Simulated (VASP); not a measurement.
Si: single point with PBE

The system is Si.

```
CELL_PARAMETERS angstrom
3.88478 0.00000 0.05868
0.00000 6.96780 0.00000
-0.05967 0.00000 3.99895
ATOMIC_POSITIONS crystal
Si 0.00000 0.74998 0.50000
Si 0.00000 0.25002 0.50000
Si 0.74993 0.50000 0.17571
Si 0.25007 0.50000 0.82429
Si 0.24997 0.00000 0.17560
Si 0.75003 0.00000 0.82440
```

```json
{
  "Program": "VASP 6.6.1",
  "Task": "single point",
  "Functional": "PBE",
  "Potentials or basis": "VASP PAW PBE potentials, release 64 (Si)",
  "Cutoff": "520 eV",
  "k mesh": "4 × 4 × 4",
  "Occupations": "gaussian, width 0.1 eV",
  "Spin": "no spin polarisation"
}
```

```yaml
Pressure: -0.1 GPa
Largest_force: 0.011 eV/Å
Band_gap_on_the_k_mesh: zero (bands 12 and 13 overlap by 0.14 eV)
```

Forces in eV/Å, atoms in the order of the input:
```
Si   0.000  0.002  0.000
Si   0.000 -0.002  0.000
Si  -0.009  0.000 -0.007
Si   0.009  0.000  0.007
Si   0.011  0.000 -0.002
Si  -0.011  0.000  0.002
```

Stress tensor (GPa, compression positive):
```
-0.17  0.00  0.00
 0.00 -0.10  0.00
 0.00  0.00 -0.04
```

Levels at points of the mesh, in eV from the Fermi level:
```csv
k point,band 8,band 9,band 10,band 11,band 12,band 13,band 14,band 15,band 16,band 17
"(0.00, 0.00, 0.00)",-2.65,-2.28,-1.44,-1.34,-0.65,0.28,0.79,0.88,0.96,3.38
"(0.50, 0.00, 0.00)",-2.81,-1.75,-1.47,-1.31,-0.99,0.83,1.02,1.32,1.76,2.54
"(0.00, 0.50, 0.00)",-3.83,-2.14,-2.14,-1.63,-1.63,2.17,2.17,2.75,2.75,3.91
"(0.50, 0.50, 0.00)",-2.71,-2.25,-2.25,-1.91,-1.91,0.91,0.92,1.24,1.25,3.69
"(0.00, 0.00, 0.50)",-1.57,-1.16,-1.03,-0.76,-0.20,0.27,0.88,1.62,2.20,2.43
"(0.50, 0.00, 0.50)",-5.45,-4.29,-3.69,-2.89,-2.14,0.84,2.68,2.95,3.37,3.71
"(0.00, 0.50, 0.50)",-3.50,-1.74,-1.74,-0.77,-0.77,0.52,0.53,1.11,1.11,4.37
"(0.50, 0.50, 0.50)",-5.25,-3.47,-3.47,-2.08,-2.08,0.61,0.61,0.79,0.79,6.42
```

Run time: 44 s on 1 thread of Intel(R) Xeon(R) Platinum 8488C (Sapphire Rapids), with other jobs on the host, peak memory 0.22 GiB.

Caveat: the k points lie up to 0.40 Å⁻¹ apart; semilocal functionals underestimate gaps, and a narrow one can read as zero.
